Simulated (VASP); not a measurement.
Consider the following.

```
CELL_PARAMETERS angstrom
      3.18641     0.00000     0.00000
     -1.59320     2.75951     0.00000
      0.00000     0.00000     7.28879
ATOMIC_POSITIONS crystal
  Sn 0.33333 0.66667 0.02304
  Sn 0.66667 0.33333 0.52304
  O  0.33333 0.66667 0.35196
  O  0.66667 0.33333 0.85196
```

Calculation: PBEsol GGA, VASP's PBE PAW potentials (set 64) (plane waves; VASP). Numerical set-up: 620 eV cut-off, 11×11×4 Γ-centred mesh, first-order Methfessel-Paxton smearing of 0.10 eV, potentials Sn_d O.

Energy and stress use the plane-wave basis of the starting cell.

Problem. The ions, cell shape and volume at an external pressure of 10.0 GPa are relaxed. Predict the relaxed structure.

Solution. 
```
CELL_PARAMETERS angstrom
      3.09911     0.00000     0.00000
     -1.54955     2.68391     0.00000
      0.00000     0.00000     7.13814
ATOMIC_POSITIONS crystal
  Sn 0.33333 0.66667 0.03008
  Sn 0.66667 0.33333 0.53008
  O  0.33333 0.66667 0.34492
  O  0.66667 0.33333 0.84492
```
Space group P6_3mc (186), at a tolerance of 0.03 Å.

Problem. How do energy and volume change from the first to the last step?

Solution. The energy (σ→0) changes by +51.3 meV/atom and the volume by -7.4 %, in 9 ionic steps.

| step | E(σ→0) (eV) | max force (eV/Å) | pressure (GPa) | volume (Å³) |
|---|---|---|---|---|
| 1 | -22.5659 | 0.005 | 4.80 | 64.09 |
| 2 | -22.2897 | 0.693 | 14.64 | 59.38 |
| 3 | -22.4421 | 0.376 | 10.00 | 61.38 |
| 4 | -22.4135 | 0.272 | 10.03 | 60.54 |
| 5 | -22.3550 | 0.104 | 10.28 | 59.38 |
| 6 | -22.3659 | 0.004 | 9.76 | 59.46 |
| 7 | -22.3669 | 0.014 | 9.69 | 59.48 |
| 8 | -22.3484 | 0.025 | 10.48 | 59.18 |
| 9 | -22.3606 | 0.001 | 9.98 | 59.37 |

The structure was generated: SnO was put into the wurtzite type (P6_3mc), which need not be its known phase. This run relaxes it under an external pressure of 10 GPa. Symmetry was kept, so distortions that lower it aren't found.
